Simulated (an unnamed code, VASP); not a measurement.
# Bi: VASP beside the unnamed code, part 2 of 2

One calculation is typed for both programs; each brings its own data sets. How far apart do they land? The cell is taken from a series of runs on this material, whose earlier steps may have relaxed, scaled, displaced or heated it; both programs get it as it stands.

VASP 6.6.1 and the unnamed code.

So far: The structure; the unnamed code: zone-centre phonons, LDA.

### 3. VASP: zone-centre phonons, LDA

Level of this step: LDA; plane waves and PAW (Bi_d) (VASP).

The same cell, functional (in two slightly different forms) and mesh now go to VASP, with its own data sets.

Lines of VASP's logs that name or quote its potential files are left out.

INCAR

```
SYSTEM = Bi
PREC = Accurate
ENCUT = 500
EDIFF = 1E-08
NELM = 120
ISMEAR = 0
SIGMA = 0.01
LREAL = .FALSE.
ALGO = Normal
GGA = PW92
NBANDS = 21
LORBIT = 11
LWAVE = .FALSE.
LCHARG = .FALSE.
ISIF = 2
IBRION = 8
LEPSILON = .TRUE.
LASPH = .TRUE.
GGA_COMPAT = .FALSE.
EFERMI = MIDGAP
NELMDL = -8
KPAR = 2
```

POSCAR

```
Bi
1.0
    4.2064142790      0.0000000000      0.0000000000
   -2.1032071395      3.6428616244      0.0000000000
    0.0000000000      0.0000000000     27.2600000000
Bi
2
Direct
    0.3333333334      0.6666666668      0.3983056464
    0.6666666668      0.3333333334      0.3353700689
```

KPOINTS

```
Automatic mesh
0
Gamma
9 9 1
0 0 0
```

PAW data sets: Bi_d (LDA family, release 64).

Started as:

```bash
mpirun -np 2 vasp_std
```

Numbers of over 12 decimals in the logs are rounded to 6 here.

Output:

```text
[banner, memory and clock lines left out]
running    2 mpi-ranks, on    1 nodes
 distrk:  each k-point on    1 cores,    2 groups
 distr:  one band on    1 cores,    1 groups

 POSCAR found type information on POSCAR Bi
 POSCAR found :  1 types and       2 ions
|                                                                             |
|               ----> ADVICE to this user running VASP <----                  |
|                                                                             |
|     You enforced a specific xc type in the INCAR file but a different       |
|     [... a line on the potential file left out ...]
|     I HOPE YOU KNOW WHAT YOU ARE DOING!                                     |
|                                                                             |

 LDA part: xc-table for (Slater(with rela. corr.)+PW92), standard interpolation
 POSCAR, INCAR and KPOINTS ok, starting setup
 FFT: planning ... GRIDC
 FFT: planning ... GRID_SOFT
 FFT: planning ... GRID
 WAVECAR not read
 entering main loop
       N       E                     dE             d eps       ncg     rms          rms(c)
DAV:   1     0.207800428486E+03    0.20780E+03   -0.13637E+04   720   0.103E+03
DAV:   2     0.803936435514E+01   -0.19976E+03   -0.19676E+03   579   0.283E+02
DAV:   3    -0.806329939005E+01   -0.16103E+02   -0.16040E+02   597   0.100E+02
DAV:   4    -0.865109889765E+01   -0.58780E+00   -0.58752E+00   654   0.197E+01
DAV:   5    -0.867304924848E+01   -0.21950E-01   -0.21950E-01   729   0.366E+00
DAV:   6    -0.867374531082E+01   -0.69606E-03   -0.69606E-03   760   0.588E-01
DAV:   7    -0.867376275014E+01   -0.17439E-04   -0.17439E-04   737   0.711E-02
DAV:   8    -0.867376340209E+01   -0.65194E-06   -0.65174E-06   766   0.120E-02    0.151E+00
DAV:   9    -0.861299906511E+01    0.60764E-01   -0.29809E-02   569   0.111E+00    0.895E-01
DAV:  10    -0.857568135062E+01    0.37318E-01   -0.68482E-02   569   0.156E+00    0.139E-01
DAV:  11    -0.857532402102E+01    0.35733E-03   -0.44041E-03   601   0.449E-01    0.381E-02
DAV:  12    -0.857531695188E+01    0.70691E-05   -0.42216E-04   589   0.131E-01    0.257E-02
DAV:  13    -0.857573622901E+01   -0.41928E-03   -0.53879E-04   534   0.881E-02    0.161E-02
DAV:  14    -0.857586643060E+01   -0.13020E-03   -0.56468E-05   659   0.373E-02    0.110E-02
[...]
DAV:  21    -0.857652123245E+01   -0.10696E-04   -0.43307E-07   546   0.294E-03    0.358E-04
DAV:  22    -0.857652591442E+01   -0.46820E-05   -0.19151E-07   453   0.145E-03    0.366E-04
DAV:  23    -0.857652692292E+01   -0.10085E-05   -0.17165E-08   469   0.937E-04    0.686E-05
DAV:  24    -0.857652735823E+01   -0.43532E-06   -0.88120E-09   433   0.458E-04    0.952E-05
DAV:  25    -0.857652750490E+01   -0.14667E-06   -0.64014E-10   458   0.259E-04    0.286E-05
DAV:  26    -0.857652753922E+01   -0.34317E-07    0.18607E-09   431   0.101E-04    0.880E-06
DAV:  27    -0.857652755062E+01   -0.11397E-07    0.22317E-09   395   0.522E-05    0.625E-06
DAV:  28    -0.857652755391E+01   -0.32978E-08    0.23112E-09   365   0.278E-05
   1 F= -.85765276E+01 E0= -.85765276E+01  d E =0.000000E+00
 Linear response reoptimize wavefunctions to high precision
DAV:   1    -0.857652755484E+01   -0.92859E-09    0.23400E-09   378   0.168E-05
DAV:   2    -0.857652755480E+01    0.40018E-10    0.23508E-09   382   0.746E-06
DAV:   3    -0.857652755482E+01   -0.14552E-10    0.23408E-09   367   0.431E-06
 Linear response G [H, r] |phi>, progress :
  Direction:   1
       N       E                     dE             d eps       ncg     rms
RMM:   1    -0.692754711561E+02   -0.69275E+02    0.15907E+03   548   0.284E+02
RMM:   2    -0.107687733054E+03   -0.38412E+02   -0.53749E+01   918   0.463E+01
RMM:   3    -0.108085740652E+03   -0.39801E+00   -0.22667E+00   973   0.115E+01
RMM:   4    -0.108127057172E+03   -0.41317E-01   -0.23839E-01  1008   0.352E+00
RMM:   5    -0.108131249854E+03   -0.41927E-02   -0.24130E-02   974   0.101E+00
RMM:   6    -0.108131680556E+03   -0.43070E-03   -0.50434E-03   997   0.409E-01
RMM:   7    -0.108131745528E+03   -0.64972E-04   -0.14828E-03   989   0.169E-01
RMM:   8    -0.108131765627E+03   -0.20099E-04   -0.63452E-05  1006   0.668E-02
RMM:   9    -0.108131769290E+03   -0.36627E-05   -0.10984E-03  1009   0.270E-02
[...]
Linear response to external field, progress :
  Direction:   1
       N       E                     dE             d eps       ncg     rms          rms(c)
RMM:   1    -0.433238441812E+01   -0.43324E+01   -0.18361E+01  1702   0.782E+00
RMM:   2    -0.119970974219E+02   -0.76647E+01   -0.40541E-01  1967   0.204E+00    0.375E+00
RMM:   3    -0.117472360460E+02    0.24986E+00   -0.10957E-01  1858   0.286E+00    0.209E+00
RMM:   4    -0.119394178068E+02   -0.19218E+00   -0.27246E-01  1927   0.364E+00    0.305E-01
RMM:   5    -0.119810834050E+02   -0.41666E-01   -0.15865E-02  1928   0.841E-01    0.666E-02
RMM:   6    -0.120002901820E+02   -0.19207E-01   -0.17728E-03  1857   0.291E-01    0.347E-02
RMM:   7    -0.120040850908E+02   -0.37949E-02   -0.28142E-04  1893   0.115E-01    0.768E-03
RMM:   8    -0.120051145602E+02   -0.10295E-02   -0.15715E-04  2022   0.469E-02    0.308E-03
RMM:   9    -0.120052448390E+02   -0.13028E-03   -0.42682E-04  1989   0.209E-02    0.167E-03
[...]
change of polarisation eV/A/(eV/A) component  2 :    -2.642    23.133    -0.000
 dielectric tensor                  component  2 :    -1.145    11.021    -0.000
 Linear response to external field, progress :
  Direction:   3
       N       E                     dE             d eps       ncg     rms          rms(c)
RMM:   1    -0.124305753138E+01   -0.12431E+01   -0.10042E+00   832   0.674E+00
RMM:   2    -0.161207412538E+01   -0.36902E+00   -0.18006E-01   956   0.180E+00    0.298E+00
RMM:   3    -0.396846904240E+00    0.12152E+01   -0.20310E+00   951   0.627E+00    0.125E+00
RMM:   4    -0.306795331826E+00    0.90052E-01   -0.48586E-01   755   0.344E+00    0.441E-01
RMM:   5    -0.258512967405E+00    0.48282E-01   -0.10586E-01   795   0.184E+00    0.190E-01
RMM:   6    -0.254167322236E+00    0.43456E-02   -0.17927E-02   950   0.597E-01    0.909E-02
RMM:   7    -0.255456955627E+00   -0.12896E-02   -0.34423E-03   984   0.256E-01    0.548E-02
RMM:   8    -0.258144196691E+00   -0.26872E-02   -0.15048E-03   906   0.122E-01    0.254E-02
RMM:   9    -0.258617552861E+00   -0.47336E-03   -0.55113E-04   824   0.101E-01    0.150E-02
RMM:  10    -0.259618608721E+00   -0.10011E-02   -0.68384E-04   944   0.643E-02    0.978E-03
RMM:  11    -0.259690954839E+00   -0.72346E-04   -0.92312E-05   992   0.221E-02    0.500E-03
RMM:  12    -0.259893295599E+00   -0.20234E-03   -0.12008E-04   959   0.218E-02    0.312E-03
RMM:  13    -0.259785156569E+00    0.10814E-03   -0.19176E-05   912   0.118E-02    0.106E-03
RMM:  14    -0.259775724948E+00    0.94316E-05   -0.26719E-06   937   0.391E-03    0.617E-04
RMM:  15    -0.259761391228E+00    0.14334E-04    0.14626E-06   955   0.308E-03    0.357E-04
RMM:  16    -0.259752393094E+00    0.89981E-05    0.35044E-06   970   0.133E-03    0.148E-04
RMM:  17    -0.259749067961E+00    0.33251E-05    0.98750E-07   974   0.771E-04    0.645E-05
RMM:  18    -0.259749235528E+00   -0.16757E-06    0.33300E-07   979   0.469E-04    0.962E-05
RMM:  19    -0.259747208817E+00    0.20267E-05    0.11482E-07   841   0.252E-04    0.325E-05
RMM:  20    -0.259746030517E+00    0.11783E-05    0.14056E-06   786   0.219E-04    0.281E-05
RMM:  21    -0.259746103998E+00   -0.73481E-07    0.23014E-07   742   0.143E-04    0.115E-05
RMM:  22    -0.259746157150E+00   -0.53152E-07    0.43662E-07   694   0.954E-05    0.425E-06
 change of polarisation eV/A/(eV/A) component  3 :    -0.063     0.002     0.486
 dielectric tensor                  component  3 :    -0.027     0.001     1.211
 Linear response DOF=           2
 Linear response progress:
  Degree of freedom:   1/  2
       N       E                     dE             d eps       ncg     rms          rms(c)
RMM:   1    -0.326053302926E+00   -0.32605E+00    0.25026E-01  2295   0.855E+00
RMM:   2    -0.334594259063E+00   -0.85410E-02   -0.24669E-02  2949   0.120E+00    0.418E-02
RMM:   3    -0.334835853865E+00   -0.24159E-03   -0.18791E-03  3126   0.337E-01    0.251E-02
RMM:   4    -0.334762119770E+00    0.73734E-04   -0.16384E-04  3197   0.109E-01    0.555E-03
RMM:   5    -0.334787522551E+00   -0.25403E-04   -0.19792E-05  3037   0.320E-02    0.236E-03
RMM:   6    -0.334804581688E+00   -0.17059E-04   -0.56296E-06  3295   0.150E-02    0.834E-04
RMM:   7    -0.334807308410E+00   -0.27267E-05   -0.11472E-06  3406   0.568E-03    0.512E-04
RMM:   8    -0.334807657338E+00   -0.34893E-06   -0.98746E-07  3363   0.200E-03    0.158E-04
RMM:   9    -0.334805760717E+00    0.18966E-05   -0.97118E-07  3327   0.729E-04    0.436E-05
RMM:  10    -0.334805402039E+00    0.35868E-06   -0.15352E-07  3383   0.320E-04    0.187E-05
RMM:  11    -0.334805634608E+00   -0.23257E-06   -0.40636E-07  3290   0.153E-04    0.525E-06
RMM:  12    -0.334805652398E+00   -0.17790E-07   -0.19194E-07  3360   0.833E-05    0.245E-06
RMM:  13    -0.334805637663E+00    0.14735E-07   -0.72928E-08  3480   0.468E-05    0.130E-06
RMM:  14    -0.334805658419E+00   -0.20756E-07   -0.46868E-08  3345   0.265E-05    0.482E-07
RMM:  15    -0.334805664509E+00   -0.60897E-08   -0.29661E-08  3107   0.135E-05    0.237E-07
 first order change of Fermi-energy   0.84025E+00
 force on displaced ion       1 direction 1 :  -5.475  -0.000  -0.000
 Born effective charge ion    1 direction 1 :  -0.321  -0.001  -0.000
 Linear response progress:
  Degree of freedom:   2/  2
       N       E                     dE             d eps       ncg     rms          rms(c)
RMM:   1    -0.367761681872E+00   -0.36776E+00    0.27261E-01   669   0.859E+00
RMM:   2    -0.377214533290E+00   -0.94529E-02   -0.25033E-02   865   0.122E+00    0.563E-02
RMM:   3    -0.377234244820E+00   -0.19712E-04   -0.18930E-03   921   0.350E-01    0.316E-02
RMM:   4    -0.377064134361E+00    0.17011E-03   -0.24788E-04   919   0.133E-01    0.125E-02
RMM:   5    -0.377055758264E+00    0.83761E-05   -0.36313E-05   961   0.468E-02    0.545E-03
RMM:   6    -0.377094972278E+00   -0.39214E-04   -0.59567E-06   961   0.172E-02    0.159E-03
RMM:   7    -0.377111644670E+00   -0.16672E-04   -0.14518E-06   990   0.764E-03    0.882E-04
RMM:   8    -0.377126660700E+00   -0.15016E-04   -0.59169E-07   810   0.425E-03    0.426E-04
RMM:   9    -0.377134425333E+00   -0.77646E-05   -0.28349E-07   932   0.249E-03    0.321E-04
RMM:  10    -0.377140529118E+00   -0.61038E-05   -0.19632E-07   827   0.159E-03    0.143E-04
RMM:  11    -0.377143522406E+00   -0.29933E-05   -0.24071E-07   977   0.949E-04    0.102E-04
RMM:  12    -0.377144490657E+00   -0.96825E-06    0.80051E-08   850   0.561E-04    0.549E-05
RMM:  13    -0.377145052312E+00   -0.56165E-06   -0.95953E-08   971   0.323E-04    0.373E-05
RMM:  14    -0.377145314469E+00   -0.26216E-06   -0.74384E-08   881   0.223E-04    0.204E-05
RMM:  15    -0.377145523596E+00   -0.20913E-06   -0.32352E-08   888   0.121E-04    0.141E-05
RMM:  16    -0.377145735574E+00   -0.21198E-06    0.50959E-09   966   0.106E-04    0.793E-06
RMM:  17    -0.377145779798E+00   -0.44224E-07    0.11516E-08   872   0.583E-05    0.439E-06
RMM:  18    -0.377145741060E+00    0.38738E-07    0.35423E-09   992   0.411E-05    0.196E-06
RMM:  19    -0.377145755098E+00   -0.14038E-07   -0.40985E-10   965   0.193E-05    0.120E-06
RMM:  20    -0.377145755447E+00   -0.34869E-09    0.74358E-10   972   0.133E-05    0.587E-07
 first order change of Fermi-energy   0.25581E+01
 force on displaced ion       1 direction 3 :   0.000   0.000  -8.482
 Born effective charge ion    1 direction 3 :   0.000  -0.000  -0.000
 Born effective charges drift removed
 Linear response finished
```

From OUTCAR (step 3):

```text
ion  position               nearest neighbor table
   1  0.333  0.667  0.398-   2 2.97   2 2.97   2 2.97
   2  0.667  0.333  0.335-   1 2.97   1 2.97   1 2.97

  LATTYP: Found a hexagonal cell.
 ALAT       =     4.2064142790
 C/A-ratio  =     6.4805789901

 Subroutine GETGRP returns: Found 12 space group operations
 (whereof  6 operations were pure point group operations)

The static configuration has the point symmetry C_3v.
 The point group associated with its full space group is D_3d.

 Found     12 irreducible k-points:

   k-points           NKPTS =     12   k-points in BZ     NKDIM =     12   number of bands    NBANDS=     21

   dimension x,y,z NGX =    32 NGY =   32 NGZ =  200
   dimension x,y,z NGXF=    64 NGYF=   64 NGZF=  400

   ENCUT  =  500.0 eV  36.75 Ry    6.06 a.u.   7.67  7.67 49.70*2*pi/ulx,y,z

   NELECT =      30.0000    total number of electrons

 k-points in reciprocal lattice and weights: Automatic mesh
   0.00000000  0.00000000  0.00000000       0.012
   0.11111111  0.00000000  0.00000000       0.074
   0.22222222  0.00000000  0.00000000       0.074
   0.33333333  0.00000000  0.00000000       0.074
   0.44444444  0.00000000  0.00000000       0.074
   0.11111111  0.11111111  0.00000000       0.074
   0.22222222  0.11111111  0.00000000       0.148
   0.33333333  0.11111111  0.00000000       0.148
   0.44444444  0.11111111  0.00000000       0.074
   0.22222222  0.22222222  0.00000000       0.074
   0.33333333  0.22222222  0.00000000       0.148
   0.33333333  0.33333333  0.00000000       0.025

 average (electrostatic) potential at core
       1-113.2423       2-113.2423

  Total        0.0346485      0.0346485      0.0527936      0.0000000      0.0000000      0.0000000
  in kB        0.1328966      0.1328966      0.2024938      0.0000000      0.0000000      0.0000000
  external PRESSURE =       0.1560957 kB  Pullay stress =       0.0000000 kB

  energy-cutoff  :      500.00
  volume of cell :      417.72
      direct lattice vectors                 reciprocal lattice vectors
     4.206414279  0.000000000  0.000000000     0.237732171  0.137254733  0.000000000
    -2.103207139  3.642861624  0.000000000     0.000000000  0.274509466  0.000000000
     0.000000000  0.000000000 27.260000000     0.000000000  0.000000000  0.036683786

 POSITION                                       TOTAL-FORCE (eV/Angst)
 -----------------------------------------------------------------------------------
      0.00000      2.42857     10.85781         0.000000      0.000000      0.046736
      2.10321      1.21429      9.14219        -0.000000      0.000000     -0.046736
 -----------------------------------------------------------------------------------
    total drift:                               -0.000000     -0.000001      0.000153

 MACROSCOPIC STATIC DIELECTRIC TENSOR (including local field effects in DFT)
 ------------------------------------------------------
          11.021348     0.000000     0.000000
           0.000000    11.021348     0.000000
           0.000000    -0.000000     1.210656
 ------------------------------------------------------

 PIEZOELECTRIC TENSOR (including local field effects)  for field in x, y, z        (C/m^2)
          XX          YY          ZZ          XY          YZ          ZX
  --------------------------------------------------------------------------------
  x     0.00000     0.00000     0.00000     0.00000     0.00000     0.00000
  y    -0.00000    -0.00000    -0.00000     0.00000    -0.00000     0.00000
  z    -0.00000     0.00000     0.00000     0.00000     0.00000     0.00000

 BORN EFFECTIVE CHARGES (including local field effects) (in |e|, cummulative output)
 ---------------------------------------------------------------------------------
 ion    1
    1     0.00000     0.00000     0.00000
    2     0.00000    -0.00000     0.00000
    3     0.00000     0.00000     0.00000
 ion    2
    1    -0.00000     0.00000     0.00000
    2     0.00000     0.00000     0.00000
    3     0.00000     0.00000    -0.00000

 Eigenvectors and eigenvalues of the dynamical matrix
 ----------------------------------------------------

   1 f  =    4.453999 THz    27.985303 2PiTHz  148.569424 cm-1    18.420253 meV
             X         Y         Z           dx          dy          dz
      0.000000  2.428574 10.857812     0.000000    0.000000   -0.707107
      2.103207  1.214287  9.142188     0.000000    0.000000    0.707107

   2 f  =    3.578436 THz    22.483979 2PiTHz  119.363788 cm-1    14.799217 meV
             X         Y         Z           dx          dy          dz
      0.000000  2.428574 10.857812    -0.707107   -0.000002   -0.000000
      2.103207  1.214287  9.142188     0.707107    0.000002    0.000000

   3 f  =    3.578436 THz    22.483979 2PiTHz  119.363788 cm-1    14.799217 meV
             X         Y         Z           dx          dy          dz
      0.000000  2.428574 10.857812     0.000002   -0.707107   -0.000000
      2.103207  1.214287  9.142188    -0.000002    0.707107    0.000000

   4 f  =    0.000000 THz     0.000000 2PiTHz    0.000001 cm-1     0.000000 meV
             X         Y         Z           dx          dy          dz
      0.000000  2.428574 10.857812    -0.501786    0.498208    0.000000
      2.103207  1.214287  9.142188    -0.501786    0.498208    0.000000

   5 f/i=    0.000000 THz     0.000000 2PiTHz    0.000001 cm-1     0.000000 meV
             X         Y         Z           dx          dy          dz
      0.000000  2.428574 10.857812     0.000000   -0.000000    0.707107
      2.103207  1.214287  9.142188     0.000000    0.000000    0.707107

   6 f/i=    0.000000 THz     0.000000 2PiTHz    0.000001 cm-1     0.000000 meV
             X         Y         Z           dx          dy          dz
      0.000000  2.428574 10.857812     0.498208    0.501786    0.000000
      2.103207  1.214287  9.142188     0.498208    0.501786    0.000000

 MACROSCOPIC STATIC DIELECTRIC TENSOR IONIC CONTRIBUTION
 ------------------------------------------------------
           0.000000    -0.000000    -0.000000
          -0.000000     0.000000    -0.000000
          -0.000000    -0.000000     0.000000
 ------------------------------------------------------

 ELASTIC MODULI CONTR FROM IONIC RELAXATION (kBar)
 Direction    XX          YY          ZZ          XY          YZ          ZX
 --------------------------------------------------------------------------------
 XX         -37.8267    -14.0953    -49.3332      0.0000    -25.5812     -0.0000
 YY         -14.0953    -37.8267    -49.3332     -0.0000     25.5812      0.0000
 ZZ         -49.3332    -49.3332    -93.7471      0.0000     -0.0000      0.0000
 XY           0.0000     -0.0000      0.0000    -11.8657     -0.0000    -26.5139
 YZ         -25.5812     25.5812     -0.0000     -0.0000    -55.1502     -0.0000
 ZX          -0.0000      0.0000      0.0000    -26.5139     -0.0000    -59.2453
 --------------------------------------------------------------------------------

 PIEZOELECTRIC TENSOR IONIC CONTR  for field in x, y, z        (C/m^2)
          XX          YY          ZZ          XY          YZ          ZX
  --------------------------------------------------------------------------------
  x    -0.00000     0.00000     0.00000    -0.00000    -0.00000    -0.00000
  y     0.00000    -0.00000     0.00000    -0.00000     0.00000     0.00000
  z    -0.00000    -0.00000    -0.00000     0.00000    -0.00000     0.00000
```

The gap is read on the k-mesh alone, so it is an upper bound where the band edges lie off the mesh. Energies printed during the response cycles are not total energies of the cell. With a direct gap this small, the dielectric response converges slowly with the mesh, so tensor and charges are uncertain; a mesh that holds the point of the least gap tends to give too large a tensor.

### 4. Differences

Known differences besides the potentials themselves: fixed occupations in the unnamed code, narrow Gaussian smearing in VASP; the unnamed code cuts the interaction across the vacuum, VASP repeats the sheet without a dipole correction; VASP's response is taken on the typed mesh, the unnamed code refines its own for the field response alone; the cutoff is 420 eV in the unnamed code and 500 eV in VASP; VASP's log shows a relativistic correction to its local exchange, the unnamed code's none. Total energies have different zeros and are not compared.

Compared:

```
                  quantity  unnamed  VASP  difference
optical mode 1 to 2 (cm⁻¹)   118.9  119.4     -0.37 %
     optical mode 3 (cm⁻¹)   147.7  148.6     -0.57 %
```

Not compared: the dielectric constant (it scales with the vacuum, whose height the programs need not share). Modes are paired by rising frequency, not by their patterns, so a pair may set unlike modes beside each other; they are those without the splitting of longitudinal modes. Where the cell holds vacuum, a pressure given here is an average over it and none of the material.

### 5. Outcome

| Quantity | Value |
| --- | --- |
| r.m.s. difference of the optical zone-centre modes, each program's sorted by frequency (zone-centre phonons, LDA) | 0.61 cm⁻¹ |
| difference in optical mode 3 (zone-centre phonons, LDA) | -0.6 % |

What this shows: The r.m.s. difference of the optical zone-centre modes, each program's sorted by frequency is 0.61 cm⁻¹ (zone-centre phonons, LDA). Among the rows given in per cent, the largest difference of the zone-centre phonons, LDA pair is in optical mode 3, -0.6 %. Such differences can come from data sets, numerical settings and the points named under the comparisons, not from the functional's error against experiment.

[Lines on the potential files, build, host, timing and source positions are cut from VASP's logs without a mark.]

[Logs are printed without paths, hosts, clocks, repeated set-up lines and the standing remarks that a program may print on its own settings, such as how far it seeks lower states.]

[Hosts, paths, dates, database ids (printed as entryN), source tags and the programs' standing remarks are cut or masked in the printed files.]

[VASP runs that did not converge can be left out without a line of their own.]
